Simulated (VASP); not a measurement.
OSZICAR of a VASP run on Lu (space group P6_3/mmc):

### OSZICAR
```
       N       E                     dE             d eps       ncg     rms          rms(c)
DAV:   1     0.251267713227E+02    0.25127E+02   -0.52371E+03    83   0.972E+02
DAV:   2    -0.714265935244E+01   -0.32269E+02   -0.31483E+02    83   0.332E+02
DAV:   3    -0.840341529089E+01   -0.12608E+01   -0.11642E+01    86   0.333E+01
DAV:   4    -0.848787498532E+01   -0.84460E-01   -0.80814E-01    78   0.564E+00
DAV:   5    -0.850549596166E+01   -0.17621E-01   -0.17567E-01    83   0.249E+00    0.264E+01
DAV:   6    -0.847597067451E+01    0.29525E-01   -0.41948E-02    96   0.293E+00    0.156E+01
DAV:   7    -0.847445668386E+01    0.15140E-02   -0.73656E-02    96   0.388E+00    0.382E-01
DAV:   8    -0.847420137315E+01    0.25531E-03   -0.37800E-03    80   0.575E-01    0.634E-02
DAV:   9    -0.847422183912E+01   -0.20466E-04   -0.24666E-04    81   0.176E-01    0.412E-02
DAV:  10    -0.847422064379E+01    0.11953E-05   -0.92421E-06    88   0.297E-02    0.259E-02
DAV:  11    -0.847421999747E+01    0.64632E-06   -0.58940E-07    36   0.784E-03
   1 F= -.84742200E+01 E0= -.84607432E+01  d E =-.847422E+01
       N       E                     dE             d eps       ncg     rms          rms(c)
DAV:   1    -0.847587469927E+01   -0.16541E-02   -0.51319E-02    52   0.449E+00    0.333E-01
DAV:   2    -0.847521078393E+01    0.66392E-03   -0.68510E-03    88   0.143E+00    0.132E-01
DAV:   3    -0.847449338470E+01    0.71740E-03   -0.75655E-04    96   0.420E-01    0.560E-02
DAV:   4    -0.847440004848E+01    0.93336E-04   -0.28402E-04   104   0.239E-01    0.286E-02
DAV:   5    -0.847440305728E+01   -0.30088E-05   -0.13624E-05    88   0.347E-02    0.455E-03
DAV:   6    -0.847440251849E+01    0.53879E-06   -0.54138E-07    41   0.135E-02
   2 F= -.84744025E+01 E0= -.84606997E+01  d E =-.182521E-03
       N       E                     dE             d eps       ncg     rms          rms(c)
DAV:   1    -0.847446199107E+01   -0.58934E-04   -0.17053E-03    52   0.813E-01    0.601E-02
DAV:   2    -0.847443935470E+01    0.22636E-04   -0.23654E-04    88   0.271E-01    0.239E-02
DAV:   3    -0.847441678459E+01    0.22570E-04   -0.24815E-05    96   0.750E-02    0.102E-02
DAV:   4    -0.847441384428E+01    0.29403E-05   -0.97171E-06   104   0.445E-02    0.530E-03
DAV:   5    -0.847441368559E+01    0.15869E-06   -0.31217E-07    26   0.608E-03
   3 F= -.84744137E+01 E0= -.84607473E+01  d E =-.193688E-03
       N       E                     dE             d eps       ncg     rms          rms(c)
DAV:   1    -0.847441521898E+01   -0.13747E-05   -0.48357E-05    52   0.139E-01    0.109E-02
DAV:   2    -0.847441424550E+01    0.97348E-06   -0.69380E-06    88   0.475E-02
   4 F= -.84744142E+01 E0= -.84607532E+01  d E =-.194248E-03
       N       E                     dE             d eps       ncg     rms          rms(c)
DAV:   1    -0.847460620204E+01   -0.19098E-03   -0.78013E-03    52   0.174E+00    0.133E-01
DAV:   2    -0.847448833689E+01    0.11787E-03   -0.10521E-03    88   0.572E-01    0.528E-02
DAV:   3    -0.847437685646E+01    0.11148E-03   -0.12337E-04    96   0.167E-01    0.226E-02
DAV:   4    -0.847436330261E+01    0.13554E-04   -0.44365E-05   104   0.942E-02    0.115E-02
DAV:   5    -0.847436311160E+01    0.19101E-06   -0.16080E-06    34   0.138E-02
   5 F= -.84743631E+01 E0= -.84607907E+01  d E =-.143114E-03
       N       E                     dE             d eps       ncg     rms          rms(c)
DAV:   1    -0.847452157539E+01   -0.15827E-03   -0.39933E-03    52   0.125E+00    0.928E-02
DAV:   2    -0.847447335199E+01    0.48223E-04   -0.53865E-04    88   0.417E-01    0.370E-02
DAV:   3    -0.847441577423E+01    0.57578E-04   -0.58825E-05    96   0.115E-01    0.155E-02
DAV:   4    -0.847440821631E+01    0.75579E-05   -0.21673E-05   104   0.658E-02    0.800E-03
DAV:   5    -0.847440863193E+01   -0.41563E-06   -0.75585E-07    26   0.935E-03
   6 F= -.84744086E+01 E0= -.84607750E+01  d E =-.188634E-03
       N       E                     dE             d eps       ncg     rms          rms(c)
DAV:   1    -0.847441728061E+01   -0.90643E-05   -0.16986E-04    52   0.259E-01    0.193E-02
DAV:   2    -0.847441534841E+01    0.19322E-05   -0.22662E-05    88   0.816E-02    0.771E-03
DAV:   3    -0.847441240919E+01    0.29392E-05   -0.21223E-06    46   0.246E-02    0.358E-03
DAV:   4    -0.847441197026E+01    0.43893E-06   -0.17054E-06    42   0.172E-02
   7 F= -.84744120E+01 E0= -.84607649E+01  d E =-.191973E-03
       N       E                     dE             d eps       ncg     rms          rms(c)
DAV:   1    -0.847441436785E+01   -0.19587E-05   -0.41437E-05    60   0.130E-01    0.982E-03
DAV:   2    -0.847441399359E+01    0.37426E-06   -0.44349E-06    70   0.319E-02
   8 F= -.84744140E+01 E0= -.84607622E+01  d E =-.193996E-03
       N       E                     dE             d eps       ncg     rms          rms(c)
DAV:   1    -0.847446371908E+01   -0.49351E-04   -0.15078E-03    78   0.523E-01    0.382E-02
DAV:   2    -0.847444171000E+01    0.22009E-04   -0.54752E-05    88   0.891E-02    0.223E-02
DAV:   3    -0.847443190907E+01    0.98009E-05   -0.67245E-06    88   0.353E-02    0.193E-02
DAV:   4    -0.847442923197E+01    0.26771E-05   -0.24879E-06    46   0.271E-02    0.714E-03
DAV:   5    -0.847442928412E+01   -0.52153E-07   -0.27646E-06    58   0.190E-02
   9 F= -.84744293E+01 E0= -.84607054E+01  d E =-.152905E-04
```

**Question.** Which electronic solver shows in the log?

**Answer.** It is blocked Davidson (ALGO = Normal, or the opening steps of other solvers). The INCAR had ALGO = Normal.

**Question.** Can the final energy be trusted as converged?

**Answer.** Only as far as the loops go: self-consistency was reached and the relaxation ended by itself, but a 2×2×2 k-mesh is far too coarse for a metal's energy, and the cut-off of 150 eV is low. It stopped with EDIFF = 1E-6, NELM = 100, NSW = 50 and EDIFFG = -0.01 after 9 ionic steps (PBE GGA, plane waves, VASP's PBE PAW potentials (set 64)). At this cut-off the stress carries a Pulay error, which pulls relaxed volumes low.

The structure comes from a computed database's Lu entry; how it stands against other phases isn't given here. This run relaxes it. Symmetry was kept, so distortions that lower it aren't found. The k-mesh is coarse (spacing up to 1.02 per Å, 2π included), so the energy and cell shouldn't be taken as converged in it. The run is one of a series of settings (EDIFFG = -0.01, ENCUT = 150, IBRION = 2, ISIF = 3, NSW = 50, KPOINTS 2×2×2 Γ-centred mesh shifted by (0.5, 0.5, 0.5) against the base run), some of them coarse on purpose.
